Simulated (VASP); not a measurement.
# NaFeS3 (Pm-3m) in VASP: notebook

One crystal, NaFeS3, is run at these levels: PBEsol; tasks: single point, relaxation of cell and atoms.

Everything below comes from runs of VASP 6.6.1. Logs are shortened: lines on timing, memory, paths and dates and some standing lists are left out, and cuts for length are marked.

## 1. Starting point

It takes space group Pm-3m (No. 221, cubic). The conventional cell has a = 4.451 Å, b = 4.451 Å, c = 4.451 Å, α = 90.00°, β = 90.00°, γ = 90.00°. Na (site symmetry m-3m) is surrounded by 12 S at 3.15 Å. Around Fe (site symmetry m-3m) lie 6 S at 2.23 Å. S (site symmetry 4/mmm) has 2 Fe at 2.23 Å as nearest neighbours.

The cell was built by a generator and needn't be a form met in nature.

## 2. Single point, PBEsol

INCAR reads:

```
SYSTEM = NaFeS3
PREC     = Accurate       ! precision mode
ENCUT    = 520            ! plane-wave cutoff, eV
EDIFF    = 1E-7           ! SCF threshold, eV
ISMEAR   = -1             ! smearing method
SIGMA    = 0.02           ! smearing width, eV
LREAL    = .FALSE.        ! projectors in reciprocal space
LASPH    = .TRUE.         ! aspherical terms in the spheres
NELM     = 100            ! most SCF steps
ALGO     = Normal         ! electronic algorithm
ISIF     = 2              ! what is computed and relaxed
LWAVE    = .FALSE.        ! write WAVECAR
LCHARG   = .FALSE.        ! write CHGCAR
GGA      = PS             ! functional
NBANDS   = 24             ! bands
```

KPOINTS reads:

```
regular mesh
0
G
  4 4 4
  0 0 0
```

POSCAR reads:

```
NaFeS3
1.0
    4.4513265308      0.0000000000      0.0000000000
    0.0000000000      4.4513265308      0.0000000000
    0.0000000000      0.0000000000      4.4513265308
Na Fe S
1 1 3
Direct
    0.0000000000      0.0000000000      0.0000000000
    0.5000000000      0.5000000000      0.5000000000
    0.5000000000      0.5000000000      0.0000000000
    0.5000000000      0.0000000000      0.5000000000
    0.0000000000      0.5000000000      0.5000000000
```

Potentials or basis: VASP PAW PBE potentials, release 64 (Na_pv, Fe, S).

On the command line:

```sh
$ cat potpaw_PBE.64/Na_pv/POTCAR potpaw_PBE.64/Fe/POTCAR potpaw_PBE.64/S/POTCAR > POTCAR
$ mpirun -np 1 vasp_std > vasp.out
```

OUTCAR:

```text
SYSTEM = NaFeS3
   PREC = Accurate
   ENCUT = 520
   EDIFF = 1E-7
   ISMEAR = -1
   LREAL = .FALSE.
   LASPH = .TRUE.
   NELM = 100
   ISIF = 2
   GGA = PS

 ion  position               nearest neighbor table
   1  0.000  0.000  0.000-
   2  0.500  0.500  0.500-   3 2.23   4 2.23   5 2.23   3 2.23   4 2.23   5 2.23
   3  0.500  0.500  0.000-   2 2.23   2 2.23
   4  0.500  0.000  0.500-   2 2.23   2 2.23
   5  0.000  0.500  0.500-   2 2.23   2 2.23

  LATTYP: Found a simple cubic cell.
 ALAT       =     4.4513265308

  Lattice vectors:

 A1 = (   4.4513265308,   0.0000000000,   0.0000000000)
 A2 = (   0.0000000000,   4.4513265308,   0.0000000000)
 A3 = (   0.0000000000,   0.0000000000,   4.4513265308)

Analysis of symmetry for initial positions (statically):
=====================================================================
 Subroutine PRICEL returns:
 Original cell was already a primitive cell.

 Routine SETGRP: Setting up the symmetry group for a
 simple cubic supercell.

 Subroutine GETGRP returns: Found 48 space group operations
 (whereof 48 operations were pure point group operations)
 out of a pool of 48 trial point group operations.

The static configuration has the point symmetry O_h .

Analysis of symmetry for dynamics (positions and initial velocities):
=====================================================================
 Subroutine PRICEL returns:
 Original cell was already a primitive cell.

 Routine SETGRP: Setting up the symmetry group for a
 simple cubic supercell.

 Subroutine GETGRP returns: Found 48 space group operations
 (whereof 48 operations were pure point group operations)
 out of a pool of 48 trial point group operations.

The dynamic configuration has the point symmetry O_h .

 Subroutine INISYM returns: Found 48 space group operations
 (whereof 48 operations are pure point group operations),
 and found     1 'primitive' translations

----------------------------------------------------------------------------------------

                                     Primitive cell

  volume of cell :      88.2000

  direct lattice vectors                    reciprocal lattice vectors
     4.451326531  0.000000000  0.000000000     0.224652133  0.000000000  0.000000000
     0.000000000  4.451326531  0.000000000     0.000000000  0.224652133  0.000000000
     0.000000000  0.000000000  4.451326531     0.000000000  0.000000000  0.224652133

  length of vectors
     4.451326531  4.451326531  4.451326531     0.224652133  0.224652133  0.224652133

  position of ions in fractional coordinates (direct lattice)
     0.000000000  0.000000000  0.000000000
     0.500000000  0.500000000  0.500000000
     0.500000000  0.500000000  0.000000000
     0.500000000  0.000000000  0.500000000
     0.000000000  0.500000000  0.500000000

  ion indices of the primitive-cell ions
   primitive index   ion index
                 1           1
                 2           2
                 3           3
                 4           4
                 5           5

----------------------------------------------------------------------------------------

 KPOINTS: regular mesh

Automatic generation of k-mesh.
 Grid dimensions read from file:
 generate k-points for:    4    4    4

 Generating k-lattice:

  Cartesian coordinates                     Fractional coordinates (reciprocal lattice)
     0.056163033  0.000000000  0.000000000     0.250000000  0.000000000  0.000000000
     0.000000000  0.056163033  0.000000000     0.000000000  0.250000000  0.000000000
     0.000000000  0.000000000  0.056163033     0.000000000  0.000000000  0.250000000

  Length of vectors
     0.056163033  0.056163033  0.056163033

  Shift w.r.t. Gamma in fractional coordinates (k-lattice)
     0.000000000  0.000000000  0.000000000

 Subroutine IBZKPT returns following result:
 ===========================================

 Found     10 irreducible k-points:

 Following reciprocal coordinates:
            Coordinates               Weight
  0.000000  0.000000  0.000000      1.000000
  0.250000  0.000000  0.000000      6.000000
  0.500000  0.000000  0.000000      3.000000
  0.250000  0.250000  0.000000     12.000000
  0.500000  0.250000  0.000000     12.000000
  0.500000  0.500000  0.000000      3.000000
  0.250000  0.250000  0.250000      8.000000
  0.500000  0.250000  0.250000     12.000000
  0.500000  0.500000  0.250000      6.000000
  0.500000  0.500000  0.500000      1.000000
   k-points           NKPTS =     10   k-points in BZ     NKDIM =     10   number of bands    NBANDS=     24
   number of dos      NEDOS =    301   number of ions     NIONS =      5
   total plane-waves  NPLWV =  46656
   dimension x,y,z NGX =    36 NGY =   36 NGZ =   36
   dimension x,y,z NGXF=    72 NGYF=   72 NGZF=   72
   ions per type =               1   1   3
   NGX,Y,Z   is equivalent  to a cutoff of  13.45, 13.45, 13.45 a.u.
   NGXF,Y,Z  is equivalent  to a cutoff of  26.89, 26.89, 26.89 a.u.
 SYSTEM =  NaFeS3
   PREC   = accura    normal or accurate (medium, high low for compatibility)
   ISTART =      0    job   : 0-new  1-cont  2-samecut
   ICHARG =      2    charge: 1-file 2-atom 10-const
   ISPIN  =      1    spin polarized calculation?
   LNONCOLLINEAR =      F non collinear calculations
   LSORBIT =      F    spin-orbit coupling
   LASPH  =      T    aspherical Exc in radial PAW
   ENCUT  =  520.0 eV  38.22 Ry    6.18 a.u.   8.28  8.28  8.28*2*pi/ulx,y,z
   NELM   =    100;   NELMIN=  2; NELMDL= -5     # of ELM steps
   EDIFF  = 0.1E-06   stopping-criterion for ELM
   LREAL  =      F    real-space projection
   EDIFFG = 0.1E-05   stopping-criterion for IOM
   NSW    =      0    number of steps for IOM
   IBRION =     -1    ionic relax: 0-MD 1-quasi-New 2-CG
   NFREE  =      0    steps in history (QN), initial steepest desc. (CG)
   ISIF   =      2    stress and relaxation
   ISYM   =      2    0-nonsym 1-usesym 2-fastsym
   POTIM  = 0.5000    time-step for ionic-motion
   TEBEG  =    0.0;   TEEND  =   0.0 temperature during run
   PSTRESS=    0.0 pullay stress
   NELECT =      33.0000    total number of electrons
   NUPDOWN=      -1.0000    fix difference up-down
   EMIN   =  10.00;   EMAX   =-10.00  energy-range for DOS
   EFERMI =   0.00;   METHOD = LEGACY
   ISMEAR =    -1;   SIGMA  =   0.02  broadening in eV -4-tet -1-fermi 0-gaus
   EFERMI_NEDOS =   21; number of points for ismear=-14 and -15
   IALGO  =     38    algorithm
   IMIX   =      4    mixing-type and parameters
     AMIX     =   0.40;   BMIX     =  1.00
     AMIX_MAG =   1.60;   BMIX_MAG =  1.00
  volume/ion in A,a.u.               =      17.64       119.04
  Fermi-wavevector in a.u.,A,eV,Ry     =   1.179660  2.229233 18.933822  1.391597
  Thomas-Fermi vector in A             =   2.315966
   LORBIT       =      0    0 simple, 1 ext, 2 COOP (PROOUT), +10 PAW based schemes
   GGA     = PS    functional components
   LHFCALC =     F    Hartree Fock is set to
   AEXX    =    0.0000 exact exchange contribution
   IVDW    =     0    specifies the selected vdW correction
   LEPSILON=     F    determine dielectric tensor
   LRPA    =     F    only Hartree local field effects (RPA)
 non-spin polarized calculation
  energy-cutoff  :      520.00
  volume of cell :       88.20
 maximum number of plane-waves:      2408
 NGX is ok and might be reduce to    36
   NGX = 17   NGY = 17   NGZ = 17

 number of electron      33.0000012 magnetization

 Free energy of the ion-electron system (eV)
  ---------------------------------------------------
  ext. energy  EPLUGINS =         0.00000000
  ---------------------------------------------------
  free energy    TOTEN  =       -23.91094635 eV

  energy without entropy =      -23.89757825  energy(sigma->0) =      -23.90426230

 E-fermi :   4.1440     XC(G=0): -10.0736

 val. band max:        4.1311123202   @ k =   0.2500   0.2500   0.0000
 cond. band min:       4.1491443756   @ k =   0.5000   0.2500   0.0000
 fundamental gap:      0.0180320554
 Fermi energy:         4.1439797050

 k-point     1 :       0.0000    0.0000    0.0000
  band No.  band energies     occupation
      1     -18.9799      2.00000
      2     -18.9799      2.00000
      3     -18.9799      2.00000
      4     -10.1933      2.00000
      5      -7.5875      2.00000
      6      -7.5875      2.00000
[... 16 lines left out ...]
     23      10.3959      0.00000
     24      10.7219      0.00000

 k-point     2 :       0.2500    0.0000    0.0000
  band No.  band energies     occupation
      1     -18.9825      2.00000
      2     -18.9796      2.00000
      3     -18.9796      2.00000
      4      -9.9112      2.00000
      5      -7.8959      2.00000
      6      -7.5583      2.00000
[... 16 lines left out ...]
     23      11.7231      0.00000
     24      12.1045      0.00000

 k-point     3 :       0.5000    0.0000    0.0000
  band No.  band energies     occupation
      1     -18.9850      2.00000
      2     -18.9794      2.00000
      3     -18.9794      2.00000
      4      -9.4737      2.00000
      5      -8.3722      2.00000
      6      -7.5285      2.00000
[... 16 lines left out ...]
     23      12.5855      0.00000
     24      12.5855      0.00000
[... 136 lines left out ...]
 k-point     9 :       0.5000    0.5000    0.2500
  band No.  band energies     occupation
      1     -18.9834      2.00000
      2     -18.9834      2.00000
      3     -18.9809      2.00000
      4      -8.4020      2.00000
      5      -8.1831      2.00000
      6      -8.1831      2.00000
[... 16 lines left out ...]
     23      12.0483      0.00000
     24      13.0360      0.00000

 k-point    10 :       0.5000    0.5000    0.5000
  band No.  band energies     occupation
      1     -18.9829      2.00000
      2     -18.9829      2.00000
      3     -18.9829      2.00000
      4      -8.1288      2.00000
      5      -8.1288      2.00000
      6      -8.1288      2.00000
[... 16 lines left out ...]
     23      11.3530      0.00000
     24      11.3530      0.00000

------------------------ aborting loop because EDIFF is reached ----------------------------------------

  FORCE on cell =-STRESS in cart. coord.  units (eV):
  Direction    XX          YY          ZZ          XY          YZ          ZX
  --------------------------------------------------------------------------------------
  -------------------------------------------------------------------------------------
  Total        0.1035805      0.1035805      0.1035805     -0.0000000     -0.0000000      0.0000000
  in kB        1.8815685      1.8815685      1.8815685     -0.0000000     -0.0000000      0.0000000
  external PRESSURE =       1.8815685 kB  Pullay stress =       0.0000000 kB

 VOLUME and BASIS-vectors are now :
 -----------------------------------------------------------------------------
  energy-cutoff  :      520.00
  volume of cell :       88.20
      direct lattice vectors                 reciprocal lattice vectors
     4.451326531  0.000000000  0.000000000     0.224652133  0.000000000  0.000000000
     0.000000000  4.451326531  0.000000000     0.000000000  0.224652133  0.000000000
     0.000000000  0.000000000  4.451326531     0.000000000  0.000000000  0.224652133

 POSITION                                       TOTAL-FORCE (eV/Angst)
 -----------------------------------------------------------------------------------
      0.00000      0.00000      0.00000         0.000000      0.000000      0.000000
      2.22566      2.22566      2.22566         0.000000      0.000000      0.000000
      2.22566      2.22566      0.00000         0.000000      0.000000      0.000000
      2.22566      0.00000      2.22566         0.000000      0.000000      0.000000
      0.00000      2.22566      2.22566         0.000000      0.000000      0.000000
 -----------------------------------------------------------------------------------
    total drift:                                0.000000      0.000000      0.000000

  FREE ENERGIE OF THE ION-ELECTRON SYSTEM (eV)
  ---------------------------------------------------
  free  energy   TOTEN  =       -23.9109463523 eV

  energy  without entropy=      -23.8975782488  energy(sigma->0) =      -23.90426230
```

Run time: 31 s. Hardware: 1 thread of AMD EPYC 7R13 (Zen 3), shared host; peak memory 0.18 GiB.

What came out:

| Item | Value |
| --- | --- |
| Free energy | -23.9109 eV |
| Pressure | 0.2 GPa |
| Band gap on the k mesh | none (metal or under the smearing width) |

Levels at points of the mesh, in eV from the Fermi level:
```tsv
k point	band 13	band 14	band 15	band 16	band 17	band 18	band 19	band 20
(0.00, 0.00, 0.00)	-0.99	-0.99	-0.99	-0.64	-0.64	-0.05	-0.05	-0.05
(0.50, 0.00, 0.00)	-1.77	-1.67	-0.61	-0.37	-0.37	0.31	0.31	1.01
(0.50, 0.50, 0.00)	-2.14	-2.14	-0.14	0.05	0.34	0.34	0.77	4.19
(0.50, 0.50, 0.50)	-0.06	-0.06	-0.06	0.81	0.81	0.81	2.89	4.25
```

Caveat: the PAW data sets were made with another functional, which shifts forces and pressure a little; the run has no spin polarisation.

[end of part 1 of 2]
